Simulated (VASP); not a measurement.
# CaGaSiH (P1) in VASP: single point with PBE

Aim: the single point of CaGaSiH with PBE.

Program: VASP 6.6.1. These are calculated values, not measurements. Logs are shortened: lines on timing, memory, paths and dates and some standing lists are left out, and cuts for length are marked.

**1. The cell of the first run**

The typed cell holds 4 atoms: a = 4.049 Å, b = 4.078 Å, c = 4.716 Å, α = 90.75°, β = 89.46°, γ = 120.26°.

**2. Single point, PBE**

POSCAR

```
CaGaSiH
1.0
    4.0493160000     -0.0175680000      0.0191810000
   -2.0398720000      3.5314350000     -0.0267140000
    0.0223300000     -0.0230180000      4.7155830000
H Si Ga Ca
1 1 1 1
Direct
    0.6410890000      0.3162450000      0.9117360000
    0.3320680000      0.6396880000      0.4449740000
    0.6862080000      0.3291310000      0.5637760000
    0.0133960000      0.0151590000      0.0112230000
```

INCAR.step1

```
SYSTEM = CaGaSiH
PREC = Accurate
ENCUT = 400
EDIFF = 1E-6
ISMEAR = -1
SIGMA = 0.1
LREAL = .FALSE.
LASPH = .TRUE.
NELM = 120
ALGO = Normal
ISIF = 2
LWAVE = .FALSE.
LCHARG = .TRUE.
GGA = PE
NBANDS = 22
GGA_COMPAT = .FALSE.
NEDOS = 2001
LORBIT = 11
```

KPOINTS.step1

```
Automatic mesh
0
Gamma
  5 5 4
  0 0 0.5
```

INCAR.step2

```
SYSTEM = CaGaSiH
PREC = Accurate
ENCUT = 400
EDIFF = 1E-6
ISMEAR = -5
SIGMA = 0.1
LREAL = .FALSE.
LASPH = .TRUE.
NELM = 120
ALGO = Normal
ISIF = 2
LWAVE = .FALSE.
LCHARG = .FALSE.
GGA = PE
LORBIT = 11
NEDOS = 2001
ICHARG = 11
GGA_COMPAT = .FALSE.
```

KPOINTS.step2

```
Automatic mesh
0
G
  8 8 6
  0 0 0
```

Potentials or basis: VASP PAW PBE potentials, release 64 (H, Si, Ga_d, Ca_sv).

Command:

```sh
$ cat potpaw_PBE.64/H/POTCAR potpaw_PBE.64/Si/POTCAR potpaw_PBE.64/Ga_d/POTCAR potpaw_PBE.64/Ca_sv/POTCAR > POTCAR
$ cp INCAR.step1 INCAR
$ cp KPOINTS.step1 KPOINTS
$ mpirun -np 1 vasp_std > vasp.out
$ cp INCAR.step2 INCAR
$ cp KPOINTS.step2 KPOINTS
$ mpirun -np 1 vasp_std > vasp.out
```

OUTCAR:

```text
SYSTEM = CaGaSiH
   PREC = Accurate
   ENCUT = 400
   EDIFF = 1E-6
   ISMEAR = -5
   LREAL = .FALSE.
   LASPH = .TRUE.
   NELM = 120
   ISIF = 2
   GGA = PE
   LORBIT = 11
   ICHARG = 11

 ion  position               nearest neighbor table
   1  0.641  0.316  0.912-   3 1.65
   2  0.332  0.640  0.445-   3 2.33   3 2.42   3 2.49   4 2.99   4 3.14
   3  0.686  0.329  0.564-   1 1.65   2 2.33   2 2.42   2 2.49
   4  0.013  0.015  0.011-   2 2.99   2 3.14

  LATTYP: Found a triclinic cell.
 ALAT       =     4.0478615625
 B/A-ratio  =     1.7281222011
 C/A-ratio  =     2.3142871645
 COS(alpha) =     0.0012945840
 COS(beta)  =     0.4364142669
 COS(gamma) =     0.8638411973

  Lattice vectors:

 A1 = (  -2.0094440000,  -3.5138670000,   0.0075330000)
 A2 = (  -6.0587600000,  -3.4962990000,  -0.0116480000)
 A3 = (   4.0574140000,  -7.0398520000,  -4.6621550000)

Analysis of symmetry for initial positions (statically):
=====================================================================
 Subroutine PRICEL returns:
 Original cell was already a primitive cell.

 Routine SETGRP: Setting up the symmetry group for a
 triclinic supercell.

 Subroutine GETGRP returns: Found  1 space group operations
 (whereof  1 operations were pure point group operations)
 out of a pool of  2 trial point group operations.

The static configuration has the point symmetry C_1 .

Analysis of symmetry for dynamics (positions and initial velocities):
=====================================================================
 Subroutine PRICEL returns:
 Original cell was already a primitive cell.

 Routine SETGRP: Setting up the symmetry group for a
 triclinic supercell.

 Subroutine GETGRP returns: Found  1 space group operations
 (whereof  1 operations were pure point group operations)
 out of a pool of  2 trial point group operations.

The dynamic configuration has the point symmetry C_1 .

 Subroutine INISYM returns: Found  1 space group operations
 (whereof  1 operations are pure point group operations),
 and found     1 'primitive' translations

----------------------------------------------------------------------------------------

                                     Primitive cell

  volume of cell :      67.2603

  direct lattice vectors                    reciprocal lattice vectors
     4.049316000 -0.017568000  0.019181000     0.247577966  0.143005517 -0.000474324
    -2.039872000  3.531435000 -0.026714000     0.001225119  0.283889113  0.001379936
     0.022330000 -0.023018000  4.715583000    -0.001000102  0.001026559  0.212072603

  length of vectors
     4.049399537  4.078336005  4.715692048     0.285911966  0.283895110  0.212077446

  position of ions in fractional coordinates (direct lattice)
     0.641089000  0.316245000  0.911736000
     0.332068000  0.639688000  0.444974000
     0.686208000  0.329131000  0.563776000
     0.013396000  0.015159000  0.011223000

  ion indices of the primitive-cell ions
   primitive index   ion index
                 1           1
                 2           2
                 3           3
                 4           4

----------------------------------------------------------------------------------------

 KPOINTS: Automatic mesh

Automatic generation of k-mesh.
 Grid dimensions read from file:
 generate k-points for:    8    8    6

 Generating k-lattice:

  Cartesian coordinates                     Fractional coordinates (reciprocal lattice)
     0.030947246  0.017875690 -0.000059291     0.125000000  0.000000000 -0.000000000
     0.000153140  0.035486139  0.000172492    -0.000000000  0.125000000 -0.000000000
    -0.000166684  0.000171093  0.035345434     0.000000000  0.000000000  0.166666667

  Length of vectors
     0.035738996  0.035486889  0.035346241

  Shift w.r.t. Gamma in fractional coordinates (k-lattice)
     0.000000000  0.000000000  0.000000000

 TETIRR: Found   1152 inequivalent tetrahedra from     2304

 Subroutine IBZKPT returns following result:
 ===========================================

 Found    196 irreducible k-points:

 Following reciprocal coordinates:
            Coordinates               Weight
  0.000000  0.000000  0.000000      1.000000
  0.125000  0.000000  0.000000      2.000000
  0.250000  0.000000  0.000000      2.000000
  0.375000  0.000000  0.000000      2.000000
  0.500000  0.000000  0.000000      1.000000
  0.000000  0.125000  0.000000      2.000000
[... 16 lines left out ...]
  0.125000  0.375000  0.000000      2.000000
  0.250000  0.375000  0.000000      2.000000
 [... further k-points ...]
   k-points           NKPTS =    196   k-points in BZ     NKDIM =    196   number of bands    NBANDS=     18
   number of dos      NEDOS =   2001   number of ions     NIONS =      4
   total plane-waves  NPLWV =  25088
   dimension x,y,z NGX =    28 NGY =   28 NGZ =   32
   dimension x,y,z NGXF=    56 NGYF=   56 NGZF=   64
   ions per type =               1   1   1   1
   NGX,Y,Z   is equivalent  to a cutoff of  11.50, 11.41, 11.28 a.u.
   NGXF,Y,Z  is equivalent  to a cutoff of  22.99, 22.83, 22.56 a.u.
 SYSTEM =  CaGaSiH
   PREC   = accura    normal or accurate (medium, high low for compatibility)
   ISTART =      0    job   : 0-new  1-cont  2-samecut
   ICHARG =     11    charge: 1-file 2-atom 10-const
   ISPIN  =      1    spin polarized calculation?
   LNONCOLLINEAR =      F non collinear calculations
   LSORBIT =      F    spin-orbit coupling
   LASPH  =      T    aspherical Exc in radial PAW
   ENCUT  =  400.0 eV  29.40 Ry    5.42 a.u.   6.60  6.65  7.69*2*pi/ulx,y,z
   NELM   =    120;   NELMIN=  2; NELMDL=  0     # of ELM steps
   EDIFF  = 0.1E-05   stopping-criterion for ELM
   LREAL  =      F    real-space projection
   EDIFFG = 0.1E-04   stopping-criterion for IOM
   NSW    =      0    number of steps for IOM
   IBRION =     -1    ionic relax: 0-MD 1-quasi-New 2-CG
   NFREE  =      0    steps in history (QN), initial steepest desc. (CG)
   ISIF   =      2    stress and relaxation
   ISYM   =      2    0-nonsym 1-usesym 2-fastsym
   POTIM  = 0.5000    time-step for ionic-motion
   TEBEG  =    0.0;   TEEND  =   0.0 temperature during run
   PSTRESS=    0.0 pullay stress
   NELECT =      28.0000    total number of electrons
   NUPDOWN=      -1.0000    fix difference up-down
   EMIN   =  10.00;   EMAX   =-10.00  energy-range for DOS
   EFERMI =   0.00;   METHOD = LEGACY
   ISMEAR =    -5;   SIGMA  =   0.10  broadening in eV -4-tet -1-fermi 0-gaus
   EFERMI_NEDOS =   21; number of points for ismear=-14 and -15
   IALGO  =     38    algorithm
   IMIX   =      4    mixing-type and parameters
     AMIX     =   0.40;   BMIX     =  1.00
     AMIX_MAG =   1.60;   BMIX_MAG =  1.00
  volume/ion in A,a.u.               =      16.82       113.47
  Fermi-wavevector in a.u.,A,eV,Ry     =   1.222385  2.309973 20.330164  1.494225
  Thomas-Fermi vector in A             =   2.357534
   LORBIT       =     11    0 simple, 1 ext, 2 COOP (PROOUT), +10 PAW based schemes
   GGA     = PE    functional components
   LHFCALC =     F    Hartree Fock is set to
   AEXX    =    0.0000 exact exchange contribution
   IVDW    =     0    specifies the selected vdW correction
   LEPSILON=     F    determine dielectric tensor
   LRPA    =     F    only Hartree local field effects (RPA)
 non-spin polarized calculation
 Fermi weights with tetrahedron method with Bloechl corrections
  energy-cutoff  :      400.00
  volume of cell :       67.26
 maximum number of plane-waves:      1256
 NGX is ok and might be reduce to    28

 number of electron      28.0000001 magnetization

 Free energy of the ion-electron system (eV)
  ---------------------------------------------------
  ext. energy  EPLUGINS =         0.00000000
  ---------------------------------------------------
  free energy    TOTEN  =       -15.00453892 eV

  energy without entropy =      -15.00453892  energy(sigma->0) =      -15.00453892

 E-fermi :   5.0640     XC(G=0):  -9.8836

 val. band max:        5.0538929692   @ k =  -0.0000   0.0000   0.5000
 cond. band min:       5.2643654606   @ k =   0.5000   0.5000   0.0000
 fundamental gap:      0.2104724913
 Fermi energy:         5.0639651076

 k-point     1 :       0.0000    0.0000    0.0000
  band No.  band energies     occupation
      1     -36.1747      2.00000
      2     -17.2645      2.00000
      3     -17.1520      2.00000
      4     -17.1395      2.00000
      5     -10.1066      2.00000
      6     -10.0263      2.00000
[... 10 lines left out ...]
     17       8.3647      0.00000
     18       8.6566      0.00000

 k-point     2 :       0.1250    0.0000    0.0000
  band No.  band energies     occupation
      1     -36.1738      2.00000
      2     -17.2622      2.00000
      3     -17.1587      2.00000
      4     -17.1516      2.00000
      5     -10.1026      2.00000
      6     -10.0285      2.00000
[... 10 lines left out ...]
     17       7.8840      0.00000
     18       8.4996      0.00000

 k-point     3 :       0.2500    0.0000    0.0000
  band No.  band energies     occupation
      1     -36.1713      2.00000
      2     -17.2569      2.00000
      3     -17.1939      2.00000
      4     -17.1616      2.00000
      5     -10.0933      2.00000
      6     -10.0334      2.00000
[... 412 lines left out ...]
 k-point    23 :       0.1250    0.3750    0.0000
  band No.  band energies     occupation
      1     -36.1682      2.00000
      2     -17.2505      2.00000
      3     -17.2348      2.00000
      4     -17.1757      2.00000
      5     -10.0871      2.00000
      6     -10.0314      2.00000
[... 10 lines left out ...]
     17       7.6407      0.00000
     18       8.4263      0.00000

 k-point    24 :       0.2500    0.3750    0.0000
  band No.  band energies     occupation
      1     -36.1675      2.00000
      2     -17.2485      2.00000
      3     -17.2259      2.00000
      4     -17.1985      2.00000
      5     -10.0798      2.00000
      6     -10.0343      2.00000
[... 10 lines left out ...]
     17       8.5080      0.00000
     18       9.3091      0.00000

 [... further k-points ...]

------------------------ aborting loop because EDIFF is reached ----------------------------------------

  FORCE on cell =-STRESS in cart. coord.  units (eV):
  Direction    XX          YY          ZZ          XY          YZ          ZX
  --------------------------------------------------------------------------------------
  -------------------------------------------------------------------------------------
  Total        1.6790401      0.4604244      1.2679056      0.5190232     -0.0812377     -0.3308416
  in kB       39.9956779     10.9675688     30.2022237     12.3634248     -1.9351285     -7.8808327
  external PRESSURE =      27.0551568 kB  Pullay stress =       0.0000000 kB

 VOLUME and BASIS-vectors are now :
 -----------------------------------------------------------------------------
  energy-cutoff  :      400.00
  volume of cell :       67.26
      direct lattice vectors                 reciprocal lattice vectors
     4.049316000 -0.017568000  0.019181000     0.247577966  0.143005517 -0.000474324
    -2.039872000  3.531435000 -0.026714000     0.001225119  0.283889113  0.001379936
     0.022330000 -0.023018000  4.715583000    -0.001000102  0.001026559  0.212072603

 POSITION                                       TOTAL-FORCE (eV/Angst)
 -----------------------------------------------------------------------------------
      1.97123      1.08455      4.30322         0.232133      0.076382      0.695560
      0.04970      2.24294      2.08759         0.413227      0.861780     -0.231668
      2.11988      1.13727      2.66290        -0.592636     -0.604463     -0.409207
      0.02357      0.05304      0.05277        -0.052724     -0.333699     -0.054685
 -----------------------------------------------------------------------------------
    total drift:                                0.000550     -0.000798      0.005248

  FREE ENERGIE OF THE ION-ELECTRON SYSTEM (eV)
  ---------------------------------------------------
  free  energy   TOTEN  =       -15.0045389243 eV

  energy  without entropy=      -15.0045389243  energy(sigma->0) =      -15.00453892

 total charge

# of ion       s       p       d       tot
------------------------------------------
    1        0.559   0.011   0.000   0.570
    2        0.755   0.946   0.000   1.700
    3        0.885   0.957   9.994  11.837
    4        2.028   5.841   0.274   8.143
--------------------------------------------------
tot          4.227   7.755  10.268  22.250
```

Run time: 2.1 min. Hardware: 1 thread of Intel Xeon 8481C, shared host; peak memory 0.32 GiB.

Results:

```
Valence electrons inside the program's atomic spheres : H 0.57; Si 1.70; Ga 11.84; Ca 8.14
```
